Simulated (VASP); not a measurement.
# Ba4Al2Si4O15 in VASP: electric field gradients with PBE

Aim: the electric field gradients of Ba4Al2Si4O15 with PBE.

Program: VASP 6.6.1. These are calculated values, not measurements. Logs are shortened: lines on timing, memory, paths and dates and some standing lists are left out, and cuts for length are marked.

## Step 1: The cell of the first run

The cell holds a disordered packing, 25 atoms: a = 7.257 Å, b = 7.177 Å, c = 7.788 Å, α = 93.29°, β = 81.55°, γ = 89.42°.

## Step 2: Electric field gradients, PBE

INCAR

```
SYSTEM = Ba4Al2Si4O15
ALGO = Normal
EDIFF = 1E-8
ENCUT = 520
GGA = PE
ISIF = 2
ISMEAR = 0
ISYM = 0
LASPH = .True.
LCHARG = .False.
LEFG = .True.
LREAL = Auto
LWAVE = .False.
NBANDS = 94
NELM = 100
PREC = Accurate
SIGMA = 0.01
```

KPOINTS

```
k-points
0
Gamma
  2 2 2
  0 0 0
```

POSCAR

```
Ba4Al2Si4O15
1.0
    7.2355126400      0.0447265700      0.5542410300
    0.0447265700      7.1736737000     -0.2164746000
    0.5542410300     -0.2164746000      7.7651683400
Si Al Ba O
4 2 4 15
Direct
    0.7690184000      0.1626695200      0.6429675100
    0.5059495600      0.8742908800      0.1040331100
    0.3226203400      0.5978066800      0.8605255600
    0.9703374500      0.3675710600      0.3466884200
    0.4178978300      0.1989212600      0.9148707000
    0.0086584400      0.3288469400      0.9386659900
    0.7742981700      0.6559049300      0.7092436300
    0.4573893100      0.4373494300      0.3236881000
    0.0010067400      0.8778400300      0.1871569900
    0.2523418600      0.9596249200      0.5775528300
    0.0959277700      0.5610985000      0.8986957500
    0.8449546800      0.2932842300      0.7960310000
    0.7164818000      0.7996608200      0.0354655900
    0.3562513700      0.8027370900      0.9629487400
    0.1465208900      0.2379843800      0.3766325100
    0.7718504500      0.3060127100      0.4793878900
    0.4146804500      0.8012755400      0.2900871700
    0.4890773700      0.1034342700      0.0981078700
    0.1849410400      0.1578207700      0.8888649900
    0.8842358900      0.9715183500      0.5797203200
    0.4344115200      0.4438312300      0.9578646000
    0.9041692000      0.3183393000      0.1556790900
   -0.0054642900      0.5899652300      0.3870037900
    0.4050704000      0.6130464000      0.6573433900
    0.5470623700      0.1219395100      0.7092524600
```

Potentials or basis: VASP PAW PBE potentials, release 64 (Si, Al, Ba_sv, O).

The run is started by

```
$ cat potpaw_PBE.64/Si/POTCAR potpaw_PBE.64/Al/POTCAR potpaw_PBE.64/Ba_sv/POTCAR potpaw_PBE.64/O/POTCAR > POTCAR
$ mpirun -np 1 vasp_std > vasp.out
```

OUTCAR:

```text
SYSTEM = Ba4Al2Si4O15
   EDIFF = 1E-8
   ENCUT = 520
   GGA = PE
   ISIF = 2
   ISMEAR = 0
   ISYM = 0
   LASPH = .True.
   LREAL = Auto
   NELM = 100
   PREC = Accurate

 ion  position               nearest neighbor table
   1  0.769  0.163  0.643-  20 1.61  12 1.64  25 1.65  16 1.68   4 3.01   5 3.06   7 3.55   7 3.70
                            10 3.74
   2  0.506  0.874  0.104-  13 1.62  17 1.62  18 1.65  14 1.72   5 2.94   3 3.11   9 3.63   7 3.65
                             8 3.65   9 3.74  10 3.88
   3  0.323  0.598  0.861-  24 1.62  21 1.65  11 1.65  14 1.67   5 3.01   6 3.02   2 3.11   7 3.35
                            10 3.58   9 3.68
   4  0.970  0.368  0.347-  23 1.63  15 1.63  22 1.65  16 1.72   1 3.01   6 3.14   7 3.52   8 3.55
                             9 3.65   8 3.78   9 3.93
   5  0.418  0.199  0.915-  19 1.76  18 1.76  21 1.78  25 1.79   2 2.94   3 3.01   1 3.06   6 3.08
                            10 3.43   8 3.58
   6  0.009  0.329  0.939-  19 1.75  12 1.75  22 1.75  11 1.82   3 3.02   5 3.08   4 3.14   7 3.59
                             9 3.86  10 3.96
   7  0.774  0.656  0.709-  20 2.62  13 2.66  23 2.78  24 2.79  12 2.79  16 3.00  11 3.03  21 3.34
                             3 3.35   4 3.52   1 3.55   6 3.59   2 3.65   1 3.70  10 4.15   8 4.28
   8  0.457  0.437  0.324-  17 2.66  15 2.68  24 2.79  18 2.88  21 2.88  16 2.91   4 3.55   5 3.58
                             2 3.65   4 3.78  10 4.23   7 4.28  10 4.28
   9  0.001  0.878  0.187-  13 2.58  23 2.65  14 2.92  20 3.08  11 3.10  15 3.17  22 3.26  17 3.27
                            19 3.30   2 3.63   4 3.65   3 3.68   2 3.74  10 3.79   6 3.86   4 3.93
  10  0.252  0.960  0.578-  17 2.57  20 2.67  19 2.72  25 2.75  15 2.78  24 2.85   5 3.43   3 3.58
                             1 3.74   9 3.79   2 3.88   6 3.96   7 4.15   8 4.23   8 4.28   7 4.62
  11  0.096  0.561  0.899-   3 1.65   6 1.82   7 3.03   9 3.10
  12  0.845  0.293  0.796-   1 1.64   6 1.75   7 2.79
  13  0.716  0.800  0.035-   2 1.62   9 2.58   7 2.66
  14  0.356  0.803  0.963-   3 1.67   2 1.72   9 2.92
  15  0.147  0.238  0.377-   4 1.63   8 2.68  10 2.78   9 3.17
  16  0.772  0.306  0.479-   1 1.68   4 1.72   8 2.91   7 3.00
  17  0.415  0.801  0.290-   2 1.62  10 2.57   8 2.66   9 3.27
  18  0.489  0.103  0.098-   2 1.65   5 1.76   8 2.88
  19  0.185  0.158  0.889-   6 1.75   5 1.76  10 2.72   9 3.30
  20  0.884  0.972  0.580-   1 1.61   7 2.62  10 2.67   9 3.08
  21  0.434  0.444  0.958-   3 1.65   5 1.78   8 2.88   7 3.34
  22  0.904  0.318  0.156-   4 1.65   6 1.75   9 3.26
  23  0.995  0.590  0.387-   4 1.63   9 2.65   7 2.78
  24  0.405  0.613  0.657-   3 1.62   7 2.79   8 2.79  10 2.85
  25  0.547  0.122  0.709-   1 1.65   5 1.79  10 2.75

IMPORTANT INFORMATION: All symmetrisations will be switched off!
NOSYMM: (Re-)initialisation of all symmetry stuff for point group C_1.

----------------------------------------------------------------------------------------

                                     Primitive cell

  volume of cell :     400.4837

  direct lattice vectors                    reciprocal lattice vectors
     7.235512640  0.044726570  0.554241030     0.138976747 -0.001166810 -0.009952032
     0.044726570  7.173673700 -0.216474600    -0.001166810  0.139525753  0.003972931
     0.554241030 -0.216474600  7.765168340    -0.009952032  0.003972931  0.129601294

  length of vectors
     7.256846888  7.177078519  7.787931928     0.139337506  0.139587182  0.130043541

  position of ions in fractional coordinates (direct lattice)
     0.769018400  0.162669520  0.642967510
     0.505949560  0.874290880  0.104033110
     0.322620340  0.597806680  0.860525560
     0.970337450  0.367571060  0.346688420
     0.417897830  0.198921260  0.914870700
     0.008658440  0.328846940  0.938665990
[... 17 lines left out ...]
     0.405070400  0.613046400  0.657343390
     0.547062370  0.121939510  0.709252460

  ion indices of the primitive-cell ions
   primitive index   ion index
                 1           1
                 2           2
                 3           3
                 4           4
                 5           5
                 6           6
[... 17 lines left out ...]
                24          24
                25          25

----------------------------------------------------------------------------------------

 KPOINTS: k-points

Automatic generation of k-mesh.
 Grid dimensions read from file:
 generate k-points for:    2    2    2

 Generating k-lattice:

  Cartesian coordinates                     Fractional coordinates (reciprocal lattice)
     0.069488374 -0.000583405 -0.004976016     0.500000000  0.000000000  0.000000000
    -0.000583405  0.069762877  0.001986465     0.000000000  0.500000000  0.000000000
    -0.004976016  0.001986465  0.064800647     0.000000000 -0.000000000  0.500000000

  Length of vectors
     0.069668753  0.069793591  0.065021770
[... 35 lines left out ...]
   ENCUT  =  520.0 eV  38.22 Ry    6.18 a.u.  13.49 13.34 14.48*2*pi/ulx,y,z
   NELM   =    100;   NELMIN=  2; NELMDL= -5     # of ELM steps
   EDIFF  = 0.1E-07   stopping-criterion for ELM
   LREAL  =      T    real-space projection
   EDIFFG = 0.1E-06   stopping-criterion for IOM
   NSW    =      0    number of steps for IOM
   IBRION =     -1    ionic relax: 0-MD 1-quasi-New 2-CG
   NFREE  =      0    steps in history (QN), initial steepest desc. (CG)
   ISIF   =      2    stress and relaxation
   ISYM   =      0    0-nonsym 1-usesym 2-fastsym
   POTIM  = 0.5000    time-step for ionic-motion
   TEBEG  =    0.0;   TEEND  =   0.0 temperature during run
   PSTRESS=    0.0 pullay stress
   NELECT =     152.0000    total number of electrons
   NUPDOWN=      -1.0000    fix difference up-down
   EMIN   =  10.00;   EMAX   =-10.00  energy-range for DOS
   EFERMI =   0.00;   METHOD = LEGACY
   ISMEAR =     0;   SIGMA  =   0.01  broadening in eV -4-tet -1-fermi 0-gaus
   EFERMI_NEDOS =   21; number of points for ismear=-14 and -15
   IALGO  =     38    algorithm
   IMIX   =      4    mixing-type and parameters
     AMIX     =   0.40;   BMIX     =  1.00
     AMIX_MAG =   1.60;   BMIX_MAG =  1.00
  volume/ion in A,a.u.               =      16.02       108.10
  Fermi-wavevector in a.u.,A,eV,Ry     =   1.185299  2.239889 19.115268  1.404933
  Thomas-Fermi vector in A             =   2.321495
   LORBIT       =      0    0 simple, 1 ext, 2 COOP (PROOUT), +10 PAW based schemes
   GGA     = PE    functional components
   LHFCALC =     F    Hartree Fock is set to
   AEXX    =    0.0000 exact exchange contribution
   IVDW    =     0    specifies the selected vdW correction
   LEPSILON=     F    determine dielectric tensor
   LRPA    =     F    only Hartree local field effects (RPA)
 non-spin polarized calculation
 Gauss-broadening in eV      SIGMA  =   0.01
  energy-cutoff  :      520.00
  volume of cell :      400.48
 maximum number of plane-waves:     10808
 NGX is ok and might be reduce to    54
   NGX = 27   NGY = 27   NGZ = 29

 number of electron     151.9999998 magnetization

 Free energy of the ion-electron system (eV)
  ---------------------------------------------------
  ext. energy  EPLUGINS =         0.00000000
  ---------------------------------------------------
  free energy    TOTEN  =      -185.21789878 eV

  energy without entropy =     -185.21789878  energy(sigma->0) =     -185.21789878

 E-fermi :   1.5721     XC(G=0):  -9.1537

 val. band max:        1.4376244823   @ k =   0.0000   0.0000   0.0000
 cond. band min:       5.6380668968   @ k =   0.0000   0.0000   0.0000
 fundamental gap:      4.2004424145
 Fermi energy:         1.5720595426

 k-point     1 :       0.0000    0.0000    0.0000
  band No.  band energies     occupation
      1     -23.9428      2.00000
      2     -23.7785      2.00000
      3     -23.5954      2.00000
      4     -23.5576      2.00000
      5     -17.4880      2.00000
      6     -17.3934      2.00000
[... 717 lines left out ...]
     87       8.3176      0.00000
     88       8.5013      0.00000
 [bands above 88 left out]

------------------------ aborting loop because EDIFF is reached ----------------------------------------

  FORCE on cell =-STRESS in cart. coord.  units (eV):
  Direction    XX          YY          ZZ          XY          YZ          ZX
  --------------------------------------------------------------------------------------
  -------------------------------------------------------------------------------------
  Total        1.5851563      1.8224250      1.7981203     -0.1085734      0.0697679      0.0617778
  in kB        6.3415851      7.2908036      7.1935700     -0.4343592      0.2791137      0.2471487
  external PRESSURE =       6.9419862 kB  Pullay stress =       0.0000000 kB

 VOLUME and BASIS-vectors are now :
 -----------------------------------------------------------------------------
  energy-cutoff  :      520.00
  volume of cell :      400.48
      direct lattice vectors                 reciprocal lattice vectors
     7.235512640  0.044726570  0.554241030     0.138976747 -0.001166810 -0.009952032
     0.044726570  7.173673700 -0.216474600    -0.001166810  0.139525753  0.003972931
     0.554241030 -0.216474600  7.765168340    -0.009952032  0.003972931  0.129601294

 POSITION                                       TOTAL-FORCE (eV/Angst)
 -----------------------------------------------------------------------------------
      5.92788      1.06215      5.38376        -0.009045     -0.017299     -0.010586
      3.75757      6.27199      0.89899        -0.037331     -0.013841     -0.028622
      2.83800      4.11662      6.73153        -0.005744      0.013497      0.024931
      7.22948      2.60519      3.15032        -0.038674      0.005614      0.003972
      3.53966      1.24764      7.29268         0.027301      0.020065      0.015223
      0.59760      2.15623      7.22251        -0.044649     -0.021022      0.000058
[... 17 lines left out ...]
      3.32264      4.27361      5.19618        -0.001927     -0.017840     -0.025484
      4.35683      0.74569      5.78427         0.000113      0.024490      0.039779
 -----------------------------------------------------------------------------------
    total drift:                                0.007124      0.000871      0.006993

  FREE ENERGIE OF THE ION-ELECTRON SYSTEM (eV)
  ---------------------------------------------------
  free  energy   TOTEN  =      -185.2178987816 eV

  energy  without entropy=     -185.2178987816  energy(sigma->0) =     -185.21789878

 Electric field gradients (V/A^2)
---------------------------------------------------------------------
 ion       V_xx      V_yy      V_zz      V_xy      V_xz      V_yz
---------------------------------------------------------------------
   1      -0.332   -14.988    15.321    11.645     7.749   -16.445
   2      -8.939     2.623     6.316    13.040    32.924    19.128
   3       0.827    19.153   -19.980    -1.869    10.219    12.828
   4      10.016   -25.969    15.953    16.361   -21.744    -8.414
   5      -3.679     8.613    -4.934     3.721    -7.475     3.155
   6       1.106     7.348    -8.454     9.758     1.262    -1.692
[... 17 lines left out ...]
  24     -10.209   -23.569    33.778    -0.114   -21.182    -8.682
  25      36.762   -35.728    -1.034     8.537   -30.767     2.494
---------------------------------------------------------------------

 Electric field gradients after diagonalization (V/A^2)
 (convention: |V_zz| > |V_xx| > |V_yy|)
----------------------------------------------------------------------
 ion       V_xx      V_yy      V_zz     asymmetry (V_yy - V_xx)/ V_zz
----------------------------------------------------------------------
   1      22.839     6.034   -28.873       0.582
   2     -35.204    -9.854    45.057       0.563
   3      23.048     4.521   -27.569       0.672
   4     -32.295    -7.168    39.463       0.637
   5       9.756     3.142   -12.898       0.513
   6      -9.605    -4.884    14.489       0.326
[... 17 lines left out ...]
  24     -26.048   -17.234    43.282       0.204
  25     -38.169   -16.236    54.405       0.403
----------------------------------------------------------------------

           NMR quadrupolar parameters

 Cq : quadrupolar parameter    Cq=e*Q*V_zz/h
 eta: asymmetry parameters     (V_yy - V_xx)/ V_zz
 Q  : nuclear electric quadrupole moment in mb (millibarn)
----------------------------------------------------------------------
 ion       Cq(MHz)       eta       Q (mb)
----------------------------------------------------------------------
   1      -0.070       0.582       1.000
   2       0.109       0.563       1.000
   3      -0.067       0.672       1.000
   4       0.095       0.637       1.000
   5      -0.031       0.513       1.000
   6       0.035       0.326       1.000
[... 17 lines left out ...]
  24       0.105       0.204       1.000
  25       0.132       0.403       1.000
----------------------------------------------------------------------
```

Wall time 14 min (1 thread of AMD EPYC 7R43 (Zen 3), shared host); peak memory 0.49 GiB.

What came out:

```
Free energy                             : -185.2179 eV
Pressure                                : 0.7 GPa
Largest force                           : 0.120 eV/Å
Band gap on the k mesh                  : 4.20 eV
Largest electric field gradient by atom : Si -28.9, +45.1, -27.6, +39.5; Al -12.9, +14.5; Ba +111.6, -96.3, +77.0, +168.9; O +52.3, +65.8, +43.1, +75.6, +44.4, +66.2, +37.7, +53.4, +26.6, +44.8, +49.7, +55.0, +39.3, +43.3, +54.4 V/Å²
```

Forces on the atoms (eV/Å):
```
Si  -0.009 -0.017 -0.011
Si  -0.037 -0.014 -0.029
Si  -0.006  0.013  0.025
Si  -0.039  0.006  0.004
Al   0.027  0.020  0.015
Al  -0.045 -0.021  0.000
Ba  -0.019 -0.043  0.006
Ba   0.062 -0.021  0.010
Ba   0.064  0.101  0.002
Ba  -0.022 -0.024  0.041
O   -0.042 -0.011  0.005
O    0.042 -0.011  0.065
O   -0.052 -0.018  0.000
O    0.030 -0.001  0.000
O   -0.019 -0.043 -0.006
O    0.016  0.004 -0.004
O    0.047  0.021 -0.085
O   -0.004  0.015 -0.018
O   -0.017  0.052  0.062
O   -0.005  0.043 -0.046
O    0.010 -0.038 -0.005
O   -0.007  0.006 -0.057
O    0.025 -0.026  0.009
O   -0.002 -0.018 -0.025
O    0.000  0.024  0.040
```

Electric field gradients, principal values (V/Å²):
```csv
atom,least,middle,greatest (by size)
1 Si,6.034,22.839,-28.873
2 Si,-9.854,-35.204,45.057
3 Si,4.521,23.048,-27.569
4 Si,-7.168,-32.295,39.463
5 Al,3.142,9.756,-12.898
6 Al,-4.884,-9.605,14.489
7 Ba,-45.227,-66.370,111.596
8 Ba,36.168,60.098,-96.266
9 Ba,-30.427,-46.539,76.966
10 Ba,-29.763,-139.113,168.876
11 O,-8.943,-43.358,52.301
12 O,-26.583,-39.204,65.788
13 O,-16.027,-27.116,43.143
14 O,-24.385,-51.213,75.598
15 O,-17.967,-26.437,44.404
16 O,-10.717,-55.472,66.189
17 O,-16.803,-20.914,37.717
18 O,-3.760,-49.623,53.383
19 O,-5.347,-21.269,26.616
20 O,-11.768,-32.994,44.762
21 O,-13.139,-36.568,49.708
22 O,-21.549,-33.454,55.003
23 O,-16.507,-22.784,39.291
24 O,-17.234,-26.048,43.282
25 O,-16.236,-38.169,54.405
```

Caveat: the k points lie up to 0.44 Å⁻¹ apart; without QUAD_EFG the Cq values of the log hold for a quadrupole moment of 1 mb, not for the nuclei; spin-orbit coupling is left out, which moves the levels of the heavy elements.
